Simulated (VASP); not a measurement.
The input files of a VASP run:

INCAR:
```
SYSTEM = HfB2
PREC = Accurate
ENCUT = 520
EDIFF = 1E-6
NELM = 100
ALGO = Normal
LREAL = .FALSE.
LASPH = .TRUE.
ISMEAR = 1
SIGMA = 0.1
LMAXMIX = 6
LWAVE = .FALSE.
LCHARG = .FALSE.
ISIF = 2
METAGGA = R2SCAN
LEPSILON = .TRUE.
```

**POSCAR**
```
HfB2
1
    1.5700000000    -2.7193200000     0.0000000000
    1.5700000000     2.7193200000     0.0000000000
    0.0000000000     0.0000000000     3.4800000000
Hf B
1 2
Direct
  0.0000000000   0.0000000000   0.0000000000
  0.3333330000   0.6666670000   0.5000000000
  0.6666670000   0.3333330000   0.5000000000
```

KPOINTS:
```
Automatic mesh
0
Gamma
9 9 7
0 0 0
```

POTCAR, in this order: Hf_pv B (PBE.64 set). Program: vasp_std.

Q: What happens when VASP runs on this input?

A: There is a fault: LEPSILON was set with a meta-GGA. VASP stops with an error: You have switched on METAGGA and linear-response routines. This combination is currently not supported. If you have selected LEPSILON=.TRUE., you can try using LCALCEPS=.TRUE. instead. In all other cases, VASP will stop. SOOO sorry... ----> I REFUSE TO CONTINUE WITH THIS SICK JOB ... BYE!!! <----

standard output:
```
 POSCAR found type information on POSCAR HfB
 POSCAR found :  2 types and       3 ions
 Reading from existing POTCAR
 Reading from existing POTCAR

 -----------------------------------------------------------------------------
|                                                                             |
|               ----> ADVICE to this user running VASP <----                  |
|                                                                             |
|     You enforced a specific xc type in the INCAR file but a different       |
|     type was found in the POTCAR file.                                      |
|     I HOPE YOU KNOW WHAT YOU ARE DOING!                                     |
|                                                                             |
 -----------------------------------------------------------------------------

 LDA part: xc-table for (None), standard interpolation
 POSCAR, INCAR and KPOINTS ok, starting setup
 WAVECAR not read
 entering main loop
       N       E                     dE             d eps       ncg     rms          rms(c)
DAV:   1    -0.129413183048E+02   -0.12941E+02   -0.88106E+03  1152   0.131E+03
DAV:   2    -0.665895099406E+02   -0.53648E+02   -0.50913E+02  1452   0.240E+02
DAV:   3    -0.681374198085E+02   -0.15479E+01   -0.15211E+01  1512   0.316E+01
DAV:   4    -0.681504714046E+02   -0.13052E-01   -0.13040E-01  1376   0.318E+00
DAV:   5    -0.681506287633E+02   -0.15736E-03   -0.15733E-03  1512   0.277E-01    0.576E+01
DAV:   6    -0.631051374295E+02    0.50455E+01   -0.43539E+00  1416   0.166E+01    0.390E+01
DAV:   7    -0.631502631366E+02   -0.45126E-01   -0.17384E+00  1440   0.994E+00    0.941E+00
DAV:   8    -0.630785883199E+02    0.71675E-01   -0.45089E-01  1348   0.494E+00    0.278E+00
DAV:   9    -0.630760555712E+02    0.25327E-02   -0.22284E-02  1368   0.130E+00    0.255E-01
DAV:  10    -0.630762774979E+02   -0.22193E-03   -0.70272E-04  1440   0.220E-01    0.222E-01
DAV:  11    -0.630762720365E+02    0.54615E-05   -0.83618E-05  1400   0.892E-02    0.916E-02
DAV:  12    -0.630762741936E+02   -0.21571E-05   -0.41973E-06  1376   0.199E-02    0.332E-02
DAV:  13    -0.630762736148E+02    0.57878E-06   -0.23888E-06  1252   0.135E-02
   1 F= -.63076274E+02 E0= -.63076279E+02  d E =0.154908E-04

 -----------------------------------------------------------------------------
|                                                                             |
|     EEEEEEE  RRRRRR   RRRRRR   OOOOOOO  RRRRRR      ###     ###     ###     |
|     E        R     R  R     R  O     O  R     R     ###     ###     ###     |
|     E        R     R  R     R  O     O  R     R     ###     ###     ###     |
|     EEEEE    RRRRRR   RRRRRR   O     O  RRRRRR       #       #       #      |
|     E        R   R    R   R    O     O  R   R                               |
|     E        R    R   R    R   O     O  R    R      ###     ###     ###     |
|     EEEEEEE  R     R  R     R  OOOOOOO  R     R     ###     ###     ###     |
|                                                                             |
|     You have switched on METAGGA and linear-response routines. This         |
|     combination is currently not supported. If you have selected            |
|     LEPSILON=.TRUE., you can try using LCALCEPS=.TRUE. instead. In all      |
|     other cases, VASP will stop. SOOO sorry...                              |
|                                                                             |
|       ---->  I REFUSE TO CONTINUE WITH THIS SICK JOB ... BYE!!! <----       |
|                                                                             |
 -----------------------------------------------------------------------------
```

To mend it, remove LEPSILON: HfB2 is a metal, so it has no finite static dielectric constant to compute. For an insulator, use a GGA with LEPSILON, or finite fields (LCALCEPS) with the meta-GGA. The plain static run on this cell (PBE GGA, plane waves, VASP's PBE PAW potentials (set 64)) converges, and its OSZICAR ends with
```
   1 F= -.26388137E+02 E0= -.26388142E+02  d E =0.129277E-04
```

The compound is HfB2 in the AlB2 type structure. The cell was not relaxed at this level.
